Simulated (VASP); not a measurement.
A cell of Sn (beta) near equilibrium:

```
Sn
1.0
   -2.96312     2.96312     1.61388
    2.96312    -2.96312     1.61388
    2.96312     2.96312    -1.61388
Sn
2
Direct
  0.25000   0.75000   0.50000
  0.00000   0.00000   0.00000
```

Level of theory: PBE GGA, VASP's PBE PAW potentials (set 64) (plane waves; VASP).

```tsv
run	ΔE (meV/atom)	σxx	σyy	σzz	largest shear component, with its sign (GPa)	largest force (eV/Å)
as it is	0.0	0.03	0.03	0.05	0.00	0.000
after one change	0.6	-0.21	-0.83	-0.29	0.00	0.028
```
Stress is in GPa, positive when the cell is compressed.

**Question.** Which change was made?
A) uniaxial strain of +1.0 % along y
B) biaxial strain of -1.0 % in the xy plane
C) uniaxial strain of +3.0 % along x
D) atom 1 (Sn) moved by -0.100 Å along x

**Answer.** A, uniaxial strain of +1.0 % along y

The compound is Sn in the beta structure.
